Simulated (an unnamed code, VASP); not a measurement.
# ZrO2: VASP beside the unnamed code

Aim: how closely do two programs agree when they are given the same cell, functional and k mesh? Of the first pair: The cell is taken from a series of runs on this material, whose earlier steps may have relaxed, scaled, displaced or heated it; both programs get it as it stands.

Method: plane waves, with VASP 6.6.1 beside it; PBEsol, in the unnamed code.

**1. Set-up**

Symmetry: Fm-3m, No. 225, cubic system. Conventional cell: a = 5.064 Å, b = 5.064 Å, c = 5.064 Å, α = 90.00°, β = 90.00°, γ = 90.00°. Nearest to Zr lie 8 O at 2.19 Å. Nearest to O lie 4 Zr at 2.19 Å. Farther neighbours and most contacts between anions are not listed.

**2. The unnamed code: relaxation of cell and atoms, PBEsol, pair 1**

The unnamed code runs on its PAW soft_1 files.

The relaxed volume is the usual yardstick between codes: in a stiff, nearly cubic crystal its relative difference is about their pressure difference at one cell divided by the bulk modulus.

File input.yaml:

```yaml
crystal:
  lattice:
    - [0.0, 2.5321041253, 2.5321041253]
    - [2.5321041253, 0.0, 2.5321041253]
    - [2.5321041253, 2.5321041253, 0.0]
  atoms:
    - { symbol: Zr, position: [0.0, 0.0, 0.0] }
    - { symbol: O, position: [0.25, 0.25, 0.25] }
    - { symbol: O, position: [0.75, 0.75, 0.75] }
kpoints:
  mp_grid: { grid: [9, 9, 9] }
scf:
  occupations: { method: fermi_dirac, width: 0.02 }
hamiltonian:
  xc: pbesol
  pseudopotentials: { kind: paw, paw: { folder: soft_1 }, xc_functional: pbe }
basis:
  ecutwfc: 600
output:
  forces: true
  stress: true
relax:
  f_tol: 0.005
  max_steps: 70
  cell: { stress_tol: 0.02, p_target: 0 }
```

Launch:

```bash
$ dft run input.yaml --threads 4 --pin off --max-ram 10240MiB --backend cpu --events-out ev --progress --plain --runs-dir out
```

Numbers of over 12 decimals in the logs are rounded to 6 here.

The log of the run:

```text
Engine: dft, aarch64-unknown-linux-gnu
Pseudopotentials: kind: paw
Pseudopotential: Zr, paw, valence charge 12, recommended cutoff 420 eV (normal), soft_1/Zr.paw
Pseudopotential: O, paw, valence charge 6, recommended cutoff 420 eV (normal), soft_1/O.paw
Functional definition: PBEsol
  exchange = pbesol_x
  correlation = pbesol_c
Crystal: 3 atoms, lattice volume = 32.469 Å³
Basis set: ecut = 600 eV, 1067 PW (Γ), exchange–correlation on 60×60×60 points (8 copies of the dense FFT grid, shifted against one another)
Bands: 16, of which v1, the nominal top of the filled ones, is band 12 counted from 1 (11 counted from 0)
Symmetry: 48 space group operations
Space group: Fm-3m (ITA 225), of the structure as read, at distance tolerance 3.2e-5 Å
k-points: 35 of 729
Non-local potential: Zr, projectors of the file, l = 0: 3, l = 1: 2, l = 2: 2, l = 3: 1
Non-local potential: O, projectors of the file, l = 0: 2, l = 1: 2, l = 2: 1
PAW form: soft (Blöchl's): semilocal exchange-correlation on the pseudo side does not see the compensation charge
PAW frozen core: Zr, regenerated for the run's functional, and the local potential with it (the file was generated under x = pbe(κ = 0.804, μ = 0.219515), c = pbe(β = 0.066725))
PAW frozen core: O, regenerated for the run's functional, and the local potential with it (the file was generated under x = pbe(κ = 0.804, μ = 0.219515), c = pbe(β = 0.066725))
PAW one-centre angular grid: Zr, 590 points (default); XC on 64 Gauss nodes
PAW one-centre angular grid: O, 110 points (default); XC on 64 Gauss nodes
Initial density: superposition of atomic densities (chi_scale 0.1, normalization cell, long waves kept (reshape's long-wave potential 0.00 eV rms))
Initial wavefunctions: pseudopotential atomic-orbital guess
Functional: x = pbesol(κ = 0.804, μ = 0.123457), c = pbesol(β = 0.046)
SCF iter   1: F=—  HF=-5255.731295 eV  |F-HF|=—  |Δ(HF+E_count)|=         —  Δρ=5.32e-2  dr2=8.36e-1  ethr=3.10e-3  ⟨swp⟩=6.0  Hψ=2786  notcnv=0
preconditioner: auto → none  [insulator: Δε(μ)=3.680 eV  Ē_g=17.453 eV  σ=0.020 eV  W_gap=1.00  n_scr=14 (ndim 8)  ℏωp=30.6 eV  f_vac=0.000  D(μ)=0.00/eV (n_scr^D=0)  ε∞_Penn≈4.1]
SCF iter   2: F=—  HF=-5255.643634 eV  |F-HF|=—  |Δ(HF+E_count)|=   8.77e-2  Δρ=2.43e-2  dr2=1.19e-1  ethr=3.10e-3  ⟨swp⟩=2.1  Hψ=1015  notcnv=0
SCF iter   3: F=—  HF=-5255.666540 eV  |F-HF|=—  |Δ(HF+E_count)|=   2.29e-2  Δρ=5.01e-3  dr2=8.09e-3  ethr=4.96e-4  ⟨swp⟩=2.0  Hψ=700  notcnv=0
SCF iter   4: F=—  HF=-5255.667159 eV  |F-HF|=—  |Δ(HF+E_count)|=   6.19e-4  Δρ=5.38e-4  dr2=3.47e-5  ethr=3.37e-5  ⟨swp⟩=2.0  Hψ=901  notcnv=0
SCF iter   5: F=—  HF=-5255.667201 eV  |F-HF|=—  |Δ(HF+E_count)|=   4.24e-5  Δρ=1.30e-4  dr2=1.13e-6  ethr=1.44e-7  ⟨swp⟩=2.5  Hψ=993  notcnv=0
SCF iter   6: F=-5255.667202 eV  HF=-5255.667202 eV  |F-HF|=1.15e-8  |Δ(HF+E_count)|=   8.99e-7  Δρ=8.96e-6  dr2=1.78e-8  ethr=4.17e-10  ⟨swp⟩=5.0  Hψ=2114  notcnv=0
SCF 1 converged in 6 iterations: F = -5255.667202 eV  dr2 = 1.78e-8
  greatest PAW one-centre occupation: 0.996 electrons in one spin orbital (limit 2), on the Zr atom at site 0 (counted from 0), in its partial waves of l = 0
relax step   1: F+E_penalty+E_count = -5255.66720230 eV  Δ(F+E_penalty+E_count) = +0.000e0 eV  max|allowed force component| = 2.217e-18 eV/Å  Δτ_max = 0.0000 Å  P = -0.002 GPa  Ω = 32.469 Å³  (6 SCF iters, dr2 threshold 1.00e-7 eV, accepted)
Initial density: handed on by an earlier stage of this run
Initial wavefunctions: pseudopotential atomic-orbital guess (no wavefunctions were taken with the density)
iter 1 solved again at ethr=5.36e-8 eV; its pass at ethr=3.10e-3 eV (dr2=1.29e-5 eV) is discarded
SCF iter   1: F=—  HF=-5255.667200 eV  |F-HF|=—  |Δ(HF+E_count)|=         —  Δρ=9.32e-6  dr2=1.92e-8  ethr=5.36e-8  ⟨swp⟩=3.2  Hψ=4666  notcnv=0
preconditioner: auto → none  [insulator: Δε(μ)=3.383 eV  Ē_g=17.305 eV  σ=0.020 eV  W_gap=1.00  n_scr=14 (ndim 8)  ℏωp=30.6 eV  f_vac=0.021  D(μ)=0.00/eV (n_scr^D=0)  ε∞_Penn≈4.1]
SCF iter   2: F=—  HF=-5255.667202 eV  |F-HF|=—  |Δ(HF+E_count)|=   2.16e-6  Δρ=6.33e-6  dr2=1.15e-8  ethr=8.01e-11  ⟨swp⟩=2.6  Hψ=1029  notcnv=0
SCF iter   3: F=—  HF=-5255.667202 eV  |F-HF|=—  |Δ(HF+E_count)|=   2.57e-9  Δρ=1.60e-6  dr2=3.33e-10  ethr=4.80e-11  ⟨swp⟩=2.0  Hψ=769  notcnv=0
SCF iter   4: F=—  HF=-5255.667202 eV  |F-HF|=—  |Δ(HF+E_count)|=  5.12e-10  Δρ=3.01e-7  dr2=1.82e-11  ethr=1.39e-12  ⟨swp⟩=2.0  Hψ=918  notcnv=0
SCF iter   5: F=-5255.667202 eV  HF=-5255.667202 eV  |F-HF|=1.82e-12  |Δ(HF+E_count)|=  6.37e-12  Δρ=4.01e-8  dr2=3.93e-13  ethr=1.00e-12  ⟨swp⟩=5.7  Hψ=2277  notcnv=0
SCF 2 converged in 5 iterations: F = -5255.667202 eV  dr2 = 3.93e-13
relax step   2: F+E_penalty+E_count = -5255.66720231 eV  Δ(F+E_penalty+E_count) = -1.010e-8 eV  max|allowed force component| = 1.735e-18 eV/Å  Δτ_max = 0.0000 Å  P = -0.002 GPa  Ω = 32.469 Å³  stress off target by 2.46e-3 GPa  SCF on the basis re-selected at this cell (its energy is not comparable with the rows above)  (5 SCF iters)
basis re-selected at this cell: Δ(F+E_penalty+E_count) = -1.010e-8 eV, ΔP = -0.000 GPa vs the last step (what re-selecting the basis moved, of the pressure what is left beyond the Pulay correction that the steps carried, after the strain that the cell walked since its last selection, with what the two solves' SCF thresholds leave and, on support functions, any second-order correction that the steps lacked; it is no m [...]
SCF converged after 5 iterations
Free energy (F): -5255.667202 eV
Harris-Foulkes:  -5255.667202 eV  (|F-HF|=1.82e-12)
Internal energy: -5255.667202 eV  (E = F + TS)
E sigma→0 (E₀):  -5255.667202 eV
Fermi energy:    13.871246 eV
--- Per-component energies (eV) ---
  E_band       = -58.706827
  E_kinetic    = 655.261952
  E_local      = -1098.437779  (includes V_loc(G=0)·N_el)
  E_nonlocal   = 178.567246
  E_hartree    = 376.948221
  E_xc         = -297.342658
  E_vxc        = -366.870128  (∫ρ·V_xc dr)
  E_paw        = -3223.038647  (= ΣΔE_a)
  E_vpaw       = -181.124928  (= ΣTr[D̂ρ^β])
  E_aug_tail   = 0.000376  (compensation charges beyond the density's cutoff)
  E_ewald      = -1847.862212
  E_core_change = 0.236297  (= ΣΔE_core)
  E_smearing   = -0.000000  (= −TS)
  E_closure    = -0.000000  (closes the sum)
  Σ components = -5255.667202   (vs F -5255.667202, Δ=0.00e0)
--- Forces (eV/Å), atoms counted from 1 ---
  atom   1  Zr    -0.00000000     0.00000000     0.00000000
  atom   2  O      0.00000000     0.00000000    -0.00000000
  atom   3  O     -0.00000000     0.00000000     0.00000000
  max |Σ_I F_I| component: 3.47e-18 eV/Å
--- Stress (GPa, compression-positive) ---
       -0.002459       0.000000       0.000000
        0.000000      -0.002459       0.000000
        0.000000      -0.000000      -0.002459
  P = ⅓ Tr σ = -0.0025 GPa (-0.025 kbar)
--- Relaxed structure (1 steps of the walk, 1 accepted, 1 SCFs on fresh bases) ---
  F+E_penalty+E_count = -5255.66720231 eV   max|allowed force component| = 1.735e-18 eV/Å   (the final SCF, on the basis selected at the relaxed cell)
  cell:  # Å, volume = 32.4694 Å³
    - [0.0, 2.5321041253, 2.5321041253]
    - [2.5321041253, 0.0, 2.5321041253]
    - [2.5321041253, 2.5321041253, 0.0]
  atoms:
    - { symbol: Zr, position: [0.0, 0.0, 0.0] }
    - { symbol: O, position: [0.25, 0.25, 0.25] }
    - { symbol: O, position: [0.75, 0.75, 0.75] }
```

Together with a second run for the bands (not shown), it took 2.5 s on 4 threads of Arm Neoverse V1, shared host.

Reading the cycles: dr2 is the Hartree energy of the density residual (eV), the measure of convergence; HF is the Harris–Foulkes estimate of the energy, which meets the free energy F at convergence.

**3. VASP: relaxation of cell and atoms, PBEsol, pair 1**

The same cell, functional, mesh and smearing now go to VASP, with its own data sets.

Lines of VASP's logs that name or quote its potential files are left out.

File INCAR:

```
SYSTEM = ZrO2
PREC = Accurate
ENCUT = 600
EDIFF = 1E-07
NELM = 120
ISMEAR = -1
SIGMA = 0.02
LREAL = .FALSE.
ALGO = Normal
GGA = PS
NBANDS = 18
LASPH = .TRUE.
LORBIT = 11
LWAVE = .FALSE.
LCHARG = .FALSE.
ISIF = 3
IBRION = 2
NSW = 80
EDIFFG = -0.005
GGA_COMPAT = .FALSE.
NELMIN = 4
EFERMI = MIDGAP
```

File POSCAR:

```
ZrO2
1.0
    0.0000000000      2.5321041253      2.5321041253
    2.5321041253      0.0000000000      2.5321041253
    2.5321041253      2.5321041253      0.0000000000
Zr O
1 2
Direct
    0.0000000000      0.0000000000      0.0000000000
    0.2500000000      0.2500000000      0.2500000000
    0.7500000000      0.7500000000      0.7500000000
```

File KPOINTS:

```
Automatic mesh
0
Gamma
9 9 9
0 0 0
```

The projector-augmented-wave data sets are Zr_sv and O (PBE family, release 64).

Launch:

```bash
$ mpirun -np 1 vasp_std
```

The log of the run:

```text
[banner, memory and clock lines left out]
running    1 mpi-ranks, on    1 nodes
 distrk:  each k-point on    1 cores,    1 groups
 distr:  one band on    1 cores,    1 groups

 POSCAR found type information on POSCAR ZrO
 POSCAR found :  2 types and       3 ions
|                                                                             |
|               ----> ADVICE to this user running VASP <----                  |
|                                                                             |
|     You enforced a specific xc type in the INCAR file but a different       |
|     [... a line on the potential file left out ...]
|     I HOPE YOU KNOW WHAT YOU ARE DOING!                                     |
|                                                                             |

 LDA part: xc-table for (Slater+PW92), standard interpolation
 POSCAR, INCAR and KPOINTS ok, starting setup
 FFT: planning ... GRIDC
 FFT: planning ... GRID_SOFT
 FFT: planning ... GRID
 WAVECAR not read
 entering main loop
       N       E                     dE             d eps       ncg     rms          rms(c)
DAV:   1     0.202343042994E+03    0.20234E+03   -0.15750E+04  1260   0.153E+03
DAV:   2    -0.259882915460E+02   -0.22833E+03   -0.22300E+03  1576   0.377E+02
DAV:   3    -0.353967392174E+02   -0.94084E+01   -0.93768E+01  1634   0.748E+01
DAV:   4    -0.357467702980E+02   -0.35003E+00   -0.34985E+00  1776   0.105E+01
DAV:   5    -0.357521208672E+02   -0.53506E-02   -0.53504E-02  1570   0.142E+00    0.252E+01
DAV:   6    -0.300453788259E+02    0.57067E+01   -0.23032E+01  1294   0.399E+01    0.941E+00
DAV:   7    -0.299764076202E+02    0.68971E-01   -0.12446E+00  1722   0.810E+00    0.712E+00
DAV:   8    -0.299320710616E+02    0.44337E-01   -0.21798E-01  1300   0.450E+00    0.816E-01
DAV:   9    -0.299286962417E+02    0.33748E-02   -0.25867E-02  1526   0.117E+00    0.451E-01
DAV:  10    -0.299293383770E+02   -0.64214E-03   -0.45273E-03  1352   0.691E-01    0.208E-01
DAV:  11    -0.299293243554E+02    0.14022E-04   -0.12842E-03  1268   0.342E-01    0.153E-01
DAV:  12    -0.299292542724E+02    0.70083E-04   -0.22825E-04  1312   0.139E-01    0.664E-03
DAV:  13    -0.299292550438E+02   -0.77146E-06   -0.63278E-06  1576   0.222E-02    0.601E-03
DAV:  14    -0.299292549844E+02    0.59387E-07   -0.14006E-06  1450   0.876E-03    0.390E-03
DAV:  15    -0.299292549415E+02    0.42985E-07   -0.11502E-07   844   0.287E-03
   1 F= -.29929255E+02 E0= -.29929255E+02  d E =-.299293E+02
 curvature:   0.00 expect dE= 0.000E+00 dE for cont linesearch  0.000E+00
 trial: gam= 0.00000 g(F)=  0.369E-50 g(S)=  0.106E-03 ort = 0.000E+00 (trialstep = 0.100E+01)
 search vector abs. value=  0.106E-03
 bond charge predicted
       N       E                     dE             d eps       ncg     rms          rms(c)
DAV:   1    -0.299299729668E+02   -0.71798E-03   -0.23859E-02  1370   0.149E+00    0.318E-01
DAV:   2    -0.299293554335E+02    0.61753E-03   -0.21058E-03  1456   0.376E-01    0.122E-01
DAV:   3    -0.299292240999E+02    0.13133E-03   -0.46132E-04  1690   0.177E-01    0.243E-02
DAV:   4    -0.299292240323E+02    0.67615E-07   -0.62526E-05  1928   0.520E-02    0.244E-02
DAV:   5    -0.299292282550E+02   -0.42227E-05   -0.39513E-06  2000   0.124E-02    0.129E-02
DAV:   6    -0.299292298812E+02   -0.16262E-05   -0.71258E-06  2018   0.144E-02    0.138E-03
DAV:   7    -0.299292299253E+02   -0.44143E-07   -0.69018E-08   802   0.207E-03
   2 F= -.29929230E+02 E0= -.29929230E+02  d E =0.250161E-04
 trial-energy change:    0.000025  1 .order    0.000024   -0.000106    0.000155
 step:   0.4032(harm=  0.4066)  dis= 0.00000  next Energy=   -29.929276 (dE=-0.214E-04)
 bond charge predicted
       N       E                     dE             d eps       ncg     rms          rms(c)
DAV:   1    -0.299295396013E+02   -0.30972E-03   -0.84938E-03  1372   0.886E-01    0.190E-01
DAV:   2    -0.299293168657E+02    0.22274E-03   -0.74681E-04  1448   0.224E-01    0.724E-02
DAV:   3    -0.299292692390E+02    0.47627E-04   -0.16427E-04  1688   0.105E-01    0.145E-02
DAV:   4    -0.299292704494E+02   -0.12104E-05   -0.21958E-05  1934   0.308E-02    0.146E-02
DAV:   5    -0.299292734879E+02   -0.30385E-05   -0.14158E-06  1976   0.740E-03    0.767E-03
DAV:   6    -0.299292764307E+02   -0.29427E-05   -0.25344E-06  1994   0.859E-03    0.833E-04
DAV:   7    -0.299292763963E+02    0.34367E-07   -0.24355E-08   682   0.124E-03
   3 F= -.29929276E+02 E0= -.29929276E+02  d E =-.214549E-04
 curvature:  -0.20 expect dE=-0.304E-09 dE for cont linesearch -0.304E-09
 trial: gam= 0.00000 g(F)=  0.186E-49 g(S)=  0.150E-08 ort =-0.399E-06 (trialstep = 0.881E+00)
 search vector abs. value=  0.160E-08
 reached required accuracy - stopping structural energy minimisation
```

OUTCAR, selected parts (step 3):

```text
ion  position               nearest neighbor table
   1  0.000  0.000  0.000-   3 2.19   3 2.19   3 2.19   2 2.19   3 2.19   2 2.19   2 2.19   2 2.19

  LATTYP: Found a face centered cubic cell.
 ALAT       =     5.0642082506

 Subroutine GETGRP returns: Found 48 space group operations
 (whereof 48 operations were pure point group operations)

The static configuration has the point symmetry O_h .

 Found     35 irreducible k-points:

   k-points           NKPTS =     35   k-points in BZ     NKDIM =     35   number of bands    NBANDS=     18

   dimension x,y,z NGX =    30 NGY =   30 NGZ =   30
   dimension x,y,z NGXF=    60 NGYF=   60 NGZF=   60

   ENCUT  =  600.0 eV  44.10 Ry    6.64 a.u.   7.15  7.15  7.15*2*pi/ulx,y,z

   NELECT =      24.0000    total number of electrons

 k-points in reciprocal lattice and weights: Automatic mesh
   0.00000000  0.00000000  0.00000000       0.001
   0.11111111  0.00000000  0.00000000       0.011
   0.22222222  0.00000000  0.00000000       0.011
   0.33333333  0.00000000  0.00000000       0.011
   0.44444444  0.00000000  0.00000000       0.011
   0.11111111  0.11111111  0.00000000       0.008
   0.22222222  0.11111111  0.00000000       0.033
   0.33333333  0.11111111  0.00000000       0.033
   0.44444444  0.11111111  0.00000000       0.033
[...]
-0.33333333  0.44444444  0.11111111       0.033
  -0.33333333  0.44444444  0.22222222       0.033

 average (electrostatic) potential at core
       1 -75.3847       2 -66.3914       3 -66.3914

 E-fermi :   8.8843

 k-point     1 :       0.0000    0.0000    0.0000
  band No.  band energies     occupation
    ...
      8       1.8806      2.00000
      9       1.8806      2.00000
     10       6.7048      2.00000
     11       6.7048      2.00000
     12       6.7048      2.00000
     13      10.5701      0.00000
     14      10.5701      0.00000
     15      13.7288      0.00000
     16      16.8259      0.00000
     17      16.8259      0.00000
    ...

 k-point     2 :       0.1111    0.0000    0.0000
  band No.  band energies     occupation
    ...
      8       2.0037      2.00000
      9       2.2296      2.00000
     10       6.3991      2.00000
     11       6.4659      2.00000
     12       6.4659      2.00000
     13      10.8200      0.00000
     14      10.8200      0.00000
     15      14.1290      0.00000
     16      16.3601      0.00000
     17      16.6313      0.00000
    ...

 k-point     3 :       0.2222    0.0000    0.0000
  band No.  band energies     occupation
    ...
      8       2.3195      2.00000
      9       3.0895      2.00000
     10       5.7490      2.00000
     11       6.0104      2.00000
     12       6.0104      2.00000
     13      11.2386      0.00000
     14      11.2386      0.00000
     15      14.2424      0.00000
     16      16.2124      0.00000
     17      16.2307      0.00000
    ...

  Total       -0.0001761     -0.0001761     -0.0001761      0.0000000     -0.0000000     -0.0000000
  in kB       -0.0086831     -0.0086831     -0.0086831      0.0000000     -0.0000000     -0.0000000
  external PRESSURE =      -0.0086831 kB  Pullay stress =       0.0000000 kB

  energy-cutoff  :      600.00
  volume of cell :       32.50
      direct lattice vectors                 reciprocal lattice vectors
    -0.000000000  2.532874265  2.532874265    -0.197404193  0.197404193  0.197404193
     2.532874265  0.000000000  2.532874265     0.197404193 -0.197404193  0.197404193
     2.532874265  2.532874265  0.000000000     0.197404193  0.197404193 -0.197404193

 POSITION                                       TOTAL-FORCE (eV/Angst)
 -----------------------------------------------------------------------------------
      0.00000      0.00000      0.00000         0.000000     -0.000000     -0.000000
      1.26644      1.26644      1.26644        -0.000000     -0.000000      0.000000
      3.79931      3.79931      3.79931         0.000000      0.000000     -0.000000
 -----------------------------------------------------------------------------------
    total drift:                                0.000000     -0.000000      0.000000

  FREE ENERGIE OF THE ION-ELECTRON SYSTEM (eV)
  ---------------------------------------------------
  free  energy   TOTEN  =       -29.9292763963 eV

  energy  without entropy=      -29.9292763963  energy(sigma->0) =      -29.92927640

 reached required accuracy - stopping structural energy minimisation

 total charge
# of ion       s       p       d       tot
------------------------------------------
    1        2.174   6.054   1.338   9.566
    2        1.556   3.527   0.000   5.083
    3        1.556   3.527   0.000   5.083
--------------------------------------------------
tot          5.286  13.109   1.338  19.732

[... 3 further parts left out ...]
```

CONTCAR:

```
ZrO2
   1.00000000000000
    -0.0000000000000000    2.5328742648153360    2.5328742648153360
     2.5328742648153360    0.0000000000000000    2.5328742648153360
     2.5328742648153360    2.5328742648153360    0.0000000000000000
  Zr              O
     1     2
Direct
     0.0000000000000000    0.0000000000000000    0.0000000000000000
     0.2500000000000000    0.2500000000000000    0.2500000000000000
     0.7500000000000000    0.7500000000000000    0.7500000000000000
```

**4. Side by side**

Known differences besides the potentials themselves: the unnamed code makes its cores anew for this functional, VASP keeps those of its PBE data sets; the unnamed code adds a Pulay correction to the stress that steers its cell, VASP none. Total energies have different zeros and are not compared.

Both answers:

| quantity | unnamed code | VASP | difference |
| --- | --- | --- | --- |
| volume (Å³) | 32.47 | 32.50 | -0.09 % |
| edge a after relaxation, in the typed setting (Å) | 3.581 | 3.582 | -0.03 % |

[end of part 1 of 2]

[Lines on the potential files, build, host, timing and source positions are cut from VASP's logs without a mark.]

[Logs are printed without paths, hosts, clocks, repeated set-up lines and the standing remarks that a program may print on its own settings, such as how far it seeks lower states.]

[Hosts, paths, dates, database ids (printed as entryN), source tags and the programs' standing remarks are cut or masked in the printed files.]

[VASP runs that did not converge can be left out without a line of their own.]
